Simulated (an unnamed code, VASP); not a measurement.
# K (zigzag K chain) in two plane-wave programs

One calculation is typed for both programs; each brings its own data sets. How far apart do they land? The structure shown is the start of the unnamed-code relaxation below; VASP solves that cell, so the two are compared at the walk's first step.

Program: the unnamed code. Level of theory: plane waves, with VASP 6.6.1 beside it; PBE and PBEsol. Results are calculated unless marked as measured.

In doubt: warnings of the run leave room for a lower electronic state (step 5), so energies may not be the lowest and differences between runs may mislead.

## 1. Starting point

The cell holds 2 atoms: 2 K. Its edges and angles: a = 13.500 Å, b = 12.000 Å, c = 6.811 Å, α = 90.0°, β = 90.0°, γ = 90.0°. Vacuum lies along a and b. The structure's axis is c.

## 2. The unnamed code: relaxation, PBE

The unnamed code runs on its default PAW (the set named soft_2) files.

The two programs are compared at the cell with which this relaxation starts, whose forces are those of its first step.

input.yaml reads:

```yaml
crystal:
  lattice:
    - [13.5, 0.0, 0.0]
    - [0.0, 12.0, 0.0]
    - [0.0, 0.0, 6.8110577313]
  atoms:
    - { symbol: K, position: [0.432935118, 0.5, 0.0] }
    - { symbol: K, position: [0.567064882, 0.5, 0.5] }
kpoints:
  mp_grid: { grid: [1, 1, 12] }
scf:
  occupations: { method: fermi_dirac, width: 0.05 }
hamiltonian:
  xc: pbe
relax:
  cell: { fix: [a, b, alpha, beta, gamma] }
  max_steps: 60
```

Command:

```bash
$ dft run input.yaml --threads 4 --pin off --max-ram 16384MiB --backend cpu --events-out ev --progress --plain --runs-dir out
```

Numbers of over 12 decimals in the logs are rounded to 6 here.

The log of the run:

```text
Engine: dft, aarch64-unknown-linux-gnu
Pseudopotentials: kind: paw
Pseudopotential: K, paw, valence charge 9, recommended cutoff 420 eV (normal), K.paw
Functional definition: PBE
  parameter kappa = 0.804
  parameter beta = 0.066725
  exchange = pbe_x(kappa = kappa, mu = beta*pi^2/3)
  correlation = pbe_c(beta = beta)
Crystal: 2 atoms, lattice volume = 1103.391 Å³
Basis set: ecut = 420 eV, 21615 PW (Γ), exchange–correlation on 192×162×96 points (8 copies of the dense FFT grid, shifted against one another)
Bands: 13, of which v1, the nominal top of the filled ones, is band 9 counted from 1 (8 counted from 0)
Symmetry: 8 space group operations
Space group: Pmma (ITA 51), of the structure as read, at distance tolerance 1.0e-4 Å
k-points: 7 of 12
Non-local potential: K, projectors of the file, l = 0: 3, l = 1: 2, l = 2: 2
PAW form: soft (Blöchl's): semilocal exchange-correlation on the pseudo side does not see the compensation charge
PAW one-centre angular grid: K, 110 points (default); XC on 64 Gauss nodes
Initial density: superposition of atomic densities (neutral atoms: chi_scale 0, normalization atom), corrected by the library's trained network
Initial wavefunctions: pseudopotential atomic-orbital guess
Functional: x = pbe(κ = 0.804, μ = 0.219515), c = pbe(β = 0.066725)
SCF iter   1: F=—  HF=-3074.581639 eV  |F-HF|=—  |Δ(HF+E_count)|=         —  Δρ=3.00e-4  dr2=2.00e-3  ethr=1.77e-3  ⟨swp⟩=8.0  Hψ=696  notcnv=0
preconditioner: auto → LDOS  [insulator: Δε(μ)=0.310 eV  Ē_g=1.801 eV  σ=0.050 eV  W_gap=0.50  n_scr=42 (ndim 8)  ℏωp=1.6 eV  f_vac=0.707  D(μ)=1.71/eV (n_scr^D=4)  ε∞_Penn≈1.8  β→1.0]
SCF iter   2: F=—  HF=-3074.585071 eV  |F-HF|=—  |Δ(HF+E_count)|=   3.43e-3  Δρ=2.01e-4  dr2=5.40e-4  ethr=1.11e-5  ⟨swp⟩=3.1  Hψ=285  notcnv=0
SCF iter   3: F=—  HF=-3074.585262 eV  |F-HF|=—  |Δ(HF+E_count)|=   1.91e-4  Δρ=1.11e-4  dr2=2.04e-4  ethr=3.00e-6  ⟨swp⟩=2.0  Hψ=160  notcnv=0
SCF iter   4: F=—  HF=-3074.585282 eV  |F-HF|=—  |Δ(HF+E_count)|=   2.06e-5  Δρ=3.32e-5  dr2=1.67e-5  ethr=1.13e-6  ⟨swp⟩=2.0  Hψ=159  notcnv=0
SCF iter   5: F=—  HF=-3074.585334 eV  |F-HF|=—  |Δ(HF+E_count)|=   5.18e-5  Δρ=9.33e-6  dr2=1.32e-6  ethr=9.27e-8  ⟨swp⟩=2.0  Hψ=141  notcnv=0
SCF iter   6: F=—  HF=-3074.585334 eV  |F-HF|=—  |Δ(HF+E_count)|=   4.16e-7  Δρ=1.99e-6  dr2=2.26e-7  ethr=7.33e-9  ⟨swp⟩=2.4  Hψ=144  notcnv=0
SCF iter   7: F=-3074.585334 eV  HF=-3074.585334 eV  |F-HF|=2.70e-9  |Δ(HF+E_count)|=   8.85e-8  Δρ=3.10e-7  dr2=1.99e-9  ethr=5.56e-10  ⟨swp⟩=5.3  Hψ=307  notcnv=0
SCF 1 converged in 7 iterations: F = -3074.585334 eV  dr2 = 1.99e-9
  greatest PAW one-centre occupation: 0.989 electrons in one spin orbital (limit 2), on the K atom at site 1 (counted from 0), in its partial waves of l = 0
relax step   1: F+E_penalty+E_count = -3074.58533383 eV  Δ(F+E_penalty+E_count) = +0.000e0 eV  max|allowed force component| = 1.934e-1 eV/Å  Δτ_max = 0.0000 Å  P = +0.054 GPa  Ω = 1103.391 Å³  fix = [a, b, alpha, beta, gamma]  reactions: a +0.046, b -0.010 GPa  (7 SCF iters, dr2 threshold 1.00e-7 eV, accepted)
[...]
relax step   2: F+E_penalty+E_count = -3074.60179824 eV  Δ(F+E_penalty+E_count) = -1.646e-2 eV  max|allowed force component| = 1.751e-1 eV/Å  Δτ_max = 0.0438 Å  P = +0.045 GPa  Ω = 1103.839 Å³  energy of the carried Pulay correction = -2.142e-7 eV  fix = [a, b, alpha, beta, gamma]  reactions: a +0.043, b -0.010 GPa  (5 SCF iters, dr2 threshold 2.00e-7 eV, accepted)
[...]
relax step  11: F+E_penalty+E_count = -3074.80258276 eV  Δ(F+E_penalty+E_count) = -2.871e-2 eV  max|allowed force component| = 3.185e-2 eV/Å  Δτ_max = 0.0974 Å  P = -0.015 GPa  Ω = 768.177 Å³  energy of the carried Pulay correction = +1.892e-4 eV  fix = [a, b, alpha, beta, gamma]  reactions: a +0.037, b -0.013 GPa  (8 SCF iters, dr2 threshold 1.15e-8 eV, accepted)
[...]
relax step  12: F+E_penalty+E_count = -3074.81932470 eV  Δ(F+E_penalty+E_count) = -1.674e-2 eV  max|allowed force component| = 2.266e-3 eV/Å  Δτ_max = 0.1209 Å  P = +0.008 GPa  Ω = 714.323 Å³  energy of the carried Pulay correction = +2.262e-4 eV  fix = [a, b, alpha, beta, gamma]  reactions: a +0.015, b -0.014 GPa  (7 SCF iters, dr2 threshold 6.34e-8 eV, accepted)
[...]
relax step  13: F+E_penalty+E_count = -3074.81962794 eV  Δ(F+E_penalty+E_count) = -3.032e-4 eV  max|allowed force component| = 1.387e-3 eV/Å  Δτ_max = 0.0148 Å  P = -0.003 GPa  Ω = 726.191 Å³  energy of the carried Pulay correction = +2.178e-4 eV  fix = [a, b, alpha, beta, gamma]  reactions: a +0.018, b -0.014 GPa  (8 SCF iters, accepted)
[...]
relax step  14: F+E_penalty+E_count = -3074.81954870 eV  Δ(F+E_penalty+E_count) = +7.924e-5 eV  max|allowed force component| = 1.404e-3 eV/Å  Δτ_max = 0.0000 Å  P = -0.003 GPa  Ω = 726.191 Å³  fix = [a, b, alpha, beta, gamma]  reactions: a +0.018, b -0.014 GPa  stress off target by 1.25e-2 GPa on what of the cell is left free  SCF on the basis re-selected at this cell (its energy is not comparable with the rows above)  (5 SCF iters)
basis re-selected at this cell: Δ(F+E_penalty+E_count) = +7.924e-5 eV, ΔP = -0.000 GPa vs the last step (what re-selecting the basis moved, of the pressure what is left beyond the Pulay correction that the steps carried, after the strain that the cell walked since its last selection, with what the two solves' SCF thresholds leave and, on support functions, any second-order correction that the steps lacked; it is no measure of the basis error at this ecutwfc). The dense FFT grid was sized anew with the basis: this SCF ran on 96×81×30 points, the steps before it on 96×81×48, so part of this shift can come from that change (see relax.cell in the input reference). [rest of the remark cut]
SCF converged after 5 iterations
Free energy (F): -3074.819549 eV
Harris-Foulkes:  -3074.819549 eV  (|F-HF|=4.09e-12)
Internal energy: -3074.802790 eV  (E = F + TS)
E sigma→0 (E₀):  -3074.811169 eV
Entropy (-TS):   -0.016759 eV (-8.380 meV/atom)
Fermi energy:    -1.355395 eV
--- Per-component energies (eV) ---
  E_band       = -348.604037
  E_kinetic    = 503.470586
  E_local      = -2659.363954  (includes V_loc(G=0)·N_el)
  E_nonlocal   = 26.192900
  E_hartree    = 1081.879550
  E_xc         = -266.556654
  E_vxc        = -324.798988  (∫ρ·V_xc dr)
  E_paw        = -1563.738361  (= ΣΔE_a)
  E_vpaw       = -57.863685  (= ΣTr[D̂ρ^β])
  E_aug_tail   = -0.000007  (compensation charges beyond the density's cutoff)
  E_ewald      = -196.686850
  E_smearing   = -0.016759  (= −TS)
  E_closure    = 0.000000  (closes the sum)
  Σ components = -3074.819549   (vs F -3074.819549, Δ=0.00e0)
--- Forces (eV/Å), atoms counted from 1 ---
  atom   1  K     -0.00140392    -0.00000000    -0.00000000
  atom   2  K      0.00140392     0.00000000     0.00000000
  max |Σ_I F_I| component: 4.34e-19 eV/Å
--- Stress (GPa, compression-positive) ---
        0.018313       0.000000       0.000000
        0.000000      -0.013578      -0.000000
        0.000000      -0.000000      -0.012541
  P = ⅓ Tr σ = -0.0026 GPa (-0.026 kbar)
--- Relaxed structure (13 steps of the walk, 13 accepted, 1 SCFs on fresh bases) ---
  F+E_penalty+E_count = -3074.81954870 eV   max|allowed force component| = 1.404e-3 eV/Å   (the final SCF, on the basis selected at the relaxed cell)
  cell:  # Å, volume = 726.1909 Å³
    - [13.5, 0, 0]
    - [0, 12.0, 0]
    - [0, 0, 4.482660]
  atoms:
    - { symbol: K, position: [0.354752, 0.5, 0] }
    - { symbol: K, position: [0.645248, 0.5, 0.5] }
```

The job ended after 28 s (4 threads of Arm Neoverse V1, shared host; peak memory 0.98 GiB).

In the SCF lines HF is the Harris–Foulkes energy and dr2 the Hartree energy of the density residual, in eV; the loop may stop once dr2 is under the threshold and the program's other checks hold. Hψ counts applications of the Hamiltonian.

## 3. VASP: single point, PBE, start cell, pair 1

The same cell, functional, mesh and smearing now go to VASP, with its own data sets.

Lines of VASP's logs that name or quote its potential files are left out.

INCAR reads:

```
SYSTEM = K
PREC = Accurate
ENCUT = 400
EDIFF = 1E-06
NELM = 120
ISMEAR = -1
SIGMA = 0.05
LREAL = .FALSE.
ALGO = Normal
GGA = PE
NBANDS = 15
LORBIT = 11
LWAVE = .FALSE.
LCHARG = .FALSE.
ISIF = 2
LASPH = .TRUE.
GGA_COMPAT = .FALSE.
KPAR = 2
```

POSCAR reads:

```
K
1.0
   13.5000000000      0.0000000000      0.0000000000
    0.0000000000     12.0000000000      0.0000000000
    0.0000000000      0.0000000000      6.8110580000
K
2
Direct
    0.4329351111      0.5000000000      0.0000000000
    0.5670648889      0.5000000000      0.5000000000
```

KPOINTS reads:

```
Automatic mesh
0
Gamma
1 1 12
0 0 0
```

Potentials, in the order of the species: K_sv (PBE family, release 64).

Command:

```bash
$ mpirun -np 2 vasp_std
```

The log of the run:

```text
[banner, memory and clock lines left out]
running    2 mpi-ranks, on    1 nodes
 distrk:  each k-point on    1 cores,    2 groups
 distr:  one band on    1 cores,    1 groups

 POSCAR found type information on POSCAR K
 POSCAR found :  1 types and       2 ions
 LDA part: xc-table for (Slater+PW92), standard interpolation
 POSCAR, INCAR and KPOINTS ok, starting setup
 FFT: planning ... GRIDC
 FFT: planning ... GRID_SOFT
 FFT: planning ... GRID
 WAVECAR not read
 entering main loop
       N       E                     dE             d eps       ncg     rms          rms(c)
DAV:   1     0.837584173901E+02    0.83758E+02   -0.57592E+03   322   0.566E+02
DAV:   2     0.901212683779E+01   -0.74746E+02   -0.73715E+02   282   0.151E+02
DAV:   3     0.321307386391E-01   -0.89800E+01   -0.89573E+01   311   0.436E+01
DAV:   4    -0.112573944069E+01   -0.11579E+01   -0.11577E+01   372   0.143E+01
DAV:   5    -0.113241531461E+01   -0.66759E-02   -0.66758E-02   317   0.134E+00    0.173E+00
DAV:   6    -0.112184955713E+01    0.10566E-01   -0.21761E-02   310   0.106E+00    0.105E+00
DAV:   7    -0.111278696393E+01    0.90626E-02   -0.35394E-02   245   0.117E+00    0.185E-01
DAV:   8    -0.111150995402E+01    0.12770E-02   -0.42462E-03   266   0.532E-01    0.934E-02
DAV:   9    -0.111003299360E+01    0.14770E-02   -0.52429E-03   231   0.250E-01    0.681E-02
DAV:  10    -0.111050071407E+01   -0.46772E-03   -0.14138E-03   280   0.161E-01    0.354E-02
DAV:  11    -0.111099386238E+01   -0.49315E-03   -0.22038E-04   217   0.679E-02    0.224E-02
DAV:  12    -0.111185793339E+01   -0.86407E-03   -0.80681E-04   210   0.755E-02    0.152E-02
DAV:  13    -0.111226220787E+01   -0.40427E-03   -0.15983E-04   224   0.398E-02    0.583E-03
DAV:  14    -0.111240299746E+01   -0.14079E-03   -0.39735E-05   189   0.161E-02    0.525E-03
DAV:  15    -0.111246435285E+01   -0.61355E-04   -0.99921E-06   210   0.115E-02    0.237E-03
DAV:  16    -0.111249962139E+01   -0.35269E-04   -0.59716E-06   168   0.873E-03    0.211E-03
DAV:  17    -0.111250577516E+01   -0.61538E-05   -0.11111E-06   203   0.469E-03    0.184E-03
DAV:  18    -0.111250932393E+01   -0.35488E-05   -0.23447E-06   161   0.520E-03    0.935E-04
DAV:  19    -0.111250945525E+01   -0.13132E-06   -0.79926E-08   252   0.162E-03
   1 F= -.11125095E+01 E0= -.11063768E+01  d E =-.122653E-01
```

OUTCAR, selected parts (step 3):

```text
ion  position               nearest neighbor table
   1  0.433  0.500  0.000-
   2  0.567  0.500  0.500-

  LATTYP: Found a simple orthorhombic cell.
 ALAT       =     6.8110580000
 B/A-ratio  =     1.7618408183
 C/A-ratio  =     1.9820709206

 Subroutine GETGRP returns: Found  8 space group operations
 (whereof  4 operations were pure point group operations)

The static configuration has the point symmetry C_2v.
 The point group associated with its full space group is D_2h.

 Found      7 irreducible k-points:

   k-points           NKPTS =      7   k-points in BZ     NKDIM =      7   number of bands    NBANDS=     15

   dimension x,y,z NGX =    90 NGY =   80 NGZ =   48
   dimension x,y,z NGXF=   180 NGYF=  160 NGZF=   96

   ENCUT  =  400.0 eV  29.40 Ry    5.42 a.u.  22.02 19.57 11.11*2*pi/ulx,y,z

   NELECT =      18.0000    total number of electrons

 k-points in reciprocal lattice and weights: Automatic mesh
   0.00000000  0.00000000  0.00000000       0.083
   0.00000000  0.00000000  0.08333333       0.167
   0.00000000  0.00000000  0.16666667       0.167
   0.00000000  0.00000000  0.25000000       0.167
   0.00000000  0.00000000  0.33333333       0.167
   0.00000000  0.00000000  0.41666667       0.167
   0.00000000  0.00000000  0.50000000       0.083

 average (electrostatic) potential at core
       1 -41.9190       2 -41.9190

 E-fermi :  -1.9042

 k-point     1 :       0.0000    0.0000    0.0000
  band No.  band energies     occupation
    ...
      5     -18.1122      2.00000
      6     -18.0871      2.00000
      7     -18.0866      2.00000
      8     -18.0138      2.00000
      9      -2.8216      2.00000
     10      -1.1825      0.00000
     11      -0.9402      0.00000
     12      -0.3163      0.00000
     13      -0.0722      0.00000
     14       0.1939      0.00000
    ...

 k-point     2 :       0.0000    0.0000    0.0833
  band No.  band energies     occupation
    ...
      5     -18.1117      2.00000
      6     -18.0871      2.00000
      7     -18.0857      2.00000
      8     -18.0149      2.00000
      9      -2.7951      2.00000
     10      -1.1628      0.00000
     11      -0.9229      0.00000
     12      -0.2948      0.00000
     13      -0.1016      0.00000
     14      -0.0501      0.00000
    ...

 k-point     3 :       0.0000    0.0000    0.1667
  band No.  band energies     occupation
    ...
      5     -18.1105      2.00000
      6     -18.0884      2.00000
      7     -18.0816      2.00000
      8     -18.0182      2.00000
      9      -2.7159      2.00000
     10      -1.1044      0.00000
     11      -0.8713      0.00000
     12      -0.4816      0.00000
     13      -0.2308      0.00000
     14       0.0159      0.00000
    ...

  Total        0.3033749     -0.0809660      0.8573201      0.0000000      0.0000000      0.0000000
  in kB        0.4405149     -0.1175665      1.2448700      0.0000000      0.0000000      0.0000000
  external PRESSURE =       0.5226061 kB  Pullay stress =       0.0000000 kB

  energy-cutoff  :      400.00
  volume of cell :     1103.39
      direct lattice vectors                 reciprocal lattice vectors
    13.500000000  0.000000000  0.000000000     0.074074074  0.000000000  0.000000000
     0.000000000 12.000000000  0.000000000     0.000000000  0.083333333  0.000000000
     0.000000000  0.000000000  6.811058000     0.000000000  0.000000000  0.146820068

 POSITION                                       TOTAL-FORCE (eV/Angst)
 -----------------------------------------------------------------------------------
      5.84462      6.00000      0.00000        -0.193817      0.000000      0.000000
      7.65538      6.00000      3.40553         0.193817      0.000000      0.000000
 -----------------------------------------------------------------------------------
    total drift:                                0.000000     -0.000000     -0.000000

  FREE ENERGIE OF THE ION-ELECTRON SYSTEM (eV)
  ---------------------------------------------------
  free  energy   TOTEN  =        -1.1125094553 eV

  energy  without entropy=       -1.1002441413  energy(sigma->0) =       -1.10637680

 total charge
# of ion       s       p       d       tot
------------------------------------------
    1        1.995   5.535   0.002   7.532
    2        1.995   5.535   0.002   7.532
--------------------------------------------------
tot          3.989  11.071   0.004  15.064

[... 3 further parts left out ...]
```

## 4. Side by side

Known differences besides the potentials themselves: the cutoff is 420 eV in the unnamed code and 400 eV in VASP. Total energies have different zeros and are not compared.

Forces (eV/Å; atoms numbered as in POSCAR):

| atom | unnamed code x, y, z | VASP x, y, z |
| --- | --- | --- |
| K1 | -0.193, 0.000, 0.000 | -0.194, 0.000, 0.000 |
| K2 | 0.193, 0.000, 0.000 | 0.194, 0.000, 0.000 |

The forces differ by 0.2 meV/Å r.m.s., which is 0.2 % of the r.m.s. force of 0.112 eV/Å (both taken over all components).

## 5. The unnamed code: relaxation, PBE

The two programs are compared at the cell with which this relaxation starts, whose forces are those of its first step.

The structure compared here is the start of the unnamed-code relaxation; VASP solves that cell, so the two are compared at the walk's first step.

input.yaml, the sections that differ from step 2:

```yaml
crystal:
  lattice:
    - [13.5, 0.0, 0.0]
    - [0.0, 12.0, 0.0]
    - [0.0, 0.0, 6.8110577313]
  atoms:
    - { symbol: K, position: [0.432935118, 0.5, 0.0], spin: 0.5 }
    - { symbol: K, position: [0.567064882, 0.5, 0.5], spin: 0.5 }
magnetization:
  spin_polarized: true
# kpoints, scf, hamiltonian, relax: as in step 2
```

Command:

```bash
$ dft run input.yaml --threads 4 --pin off --max-ram 16384MiB --backend cpu --events-out ev --progress --plain --runs-dir out
```

The log of the run:

```text
[...]
Crystal: 2 atoms, lattice volume = 1103.391 Å³
Basis set: ecut = 420 eV, 21615 PW (Γ), exchange–correlation on 192×162×96 points (8 copies of the dense FFT grid, shifted against one another)
Bands: 14, of which v1, the nominal top of the filled ones, is band 9 counted from 1 (8 counted from 0)
Symmetry: 8 space group operations
[...]
-0.000000      -0.013578       0.000000
        0.000000       0.000000      -0.012649
  P = ⅓ Tr σ = -0.0026 GPa (-0.026 kbar)
--- Relaxed structure (13 steps of the walk, 13 accepted, 1 SCFs on fresh bases) ---
[...]
cell:  # Å, volume = 726.2414 Å³
    - [13.5, 0, 0]
    - [0, 12.0, 0]
    - [0, 0, 4.482972]
  atoms:
    - { symbol: K, position: [0.354770, 0.5, 0] }
    - { symbol: K, position: [0.645230, 0.5, 0.5] }
[key lines of the parts left out:]
SCF converged after 5 iterations
Magnetization: -0.0000 μB (9.0000 up, 9.0000 down)
Free energy (F): -3074.819544 eV
Fermi energy:    -1.355325 eV
```

It took 77 s on 4 threads of Arm Neoverse V1, shared host; peak memory 1.2 GiB.

## 6. VASP: single point, PBE, start cell, pair 2

The same cell, functional, mesh and smearing now go to VASP, with its own data sets.

Edit INCAR of step 3 so:

```diff
@@ -4,3 +4,3 @@
 EDIFF = 1E-06
-NELM = 120
+NELM = 200
 ISMEAR = -1
@@ -10,3 +10,5 @@
 GGA = PE
-NBANDS = 15
+NBANDS = 16
+ISPIN = 2
+MAGMOM = -0 -0
 LORBIT = 11
```

POSCAR is that of step 3.

KPOINTS is that of step 3.

Command:

```bash
$ mpirun -np 2 vasp_std
```

The log of the run:

```text
[... set-up lines as in an earlier step ...]
 entering main loop
       N       E                     dE             d eps       ncg     rms          rms(c)
DAV:   1     0.814191776805E+02    0.81419E+02   -0.57871E+03   672   0.528E+02
DAV:   2     0.898620400975E+01   -0.72433E+02   -0.71657E+02   568   0.146E+02
DAV:   3    -0.100936720386E+00   -0.90871E+01   -0.90672E+01   720   0.407E+01
DAV:   4    -0.112719940447E+01   -0.10263E+01   -0.10262E+01   808   0.124E+01
[...]
DAV:  20    -0.111251224008E+01   -0.86584E-05   -0.97213E-06   368   0.124E-02    0.576E-04
DAV:  21    -0.111250990103E+01    0.23390E-05   -0.81609E-06   368   0.117E-02    0.377E-04
DAV:  22    -0.111250984926E+01    0.51771E-07   -0.26258E-06   336   0.649E-03
   1 F= -.11125098E+01 E0= -.11063772E+01  d E =-.122653E-01  mag=    -0.0000
```

Hardware: 2 MPI ranks of AMD EPYC 7R43 (Zen 3), shared host.

Parts of OUTCAR (step 6):

```text
  Total        0.3033811     -0.0806735      0.8571898      0.0000000      0.0000000      0.0000000
  in kB        0.4405240     -0.1171417      1.2446808      0.0000000      0.0000000      0.0000000
  external PRESSURE =       0.5226877 kB  Pullay stress =       0.0000000 kB

 POSITION                                       TOTAL-FORCE (eV/Angst)
 -----------------------------------------------------------------------------------
      5.84462      6.00000      0.00000        -0.193786      0.000000      0.000000
      7.65538      6.00000      3.40553         0.193786      0.000000      0.000000
 -----------------------------------------------------------------------------------
    total drift:                                0.000000     -0.000000     -0.000000

  FREE ENERGIE OF THE ION-ELECTRON SYSTEM (eV)
  ---------------------------------------------------
  free  energy   TOTEN  =        -1.1125098493 eV

  energy  without entropy=       -1.1002445359  energy(sigma->0) =       -1.10637719

 magnetization (x)
# of ion       s       p       d       tot
------------------------------------------
    1       -0.000  -0.000  -0.000  -0.000
    2       -0.000  -0.000  -0.000  -0.000
--------------------------------------------------
tot         -0.000  -0.000  -0.000  -0.000

[... 1 part as in an earlier step ...]

[... 2 further parts left out ...]
[key lines of the parts left out:]
E-fermi :  -1.9043
```

(Part 1 of 2 ends here.)

[Lines on the potential files, build, host, timing and source positions are cut from VASP's logs without a mark.]

[Logs are printed without paths, hosts, clocks, repeated set-up lines and the standing remarks that a program may print on its own settings, such as how far it seeks lower states.]

[Hosts, paths, dates, database ids (printed as entryN), source tags and the programs' standing remarks are cut or masked in the printed files.]

[VASP runs that did not converge can be left out without a line of their own.]
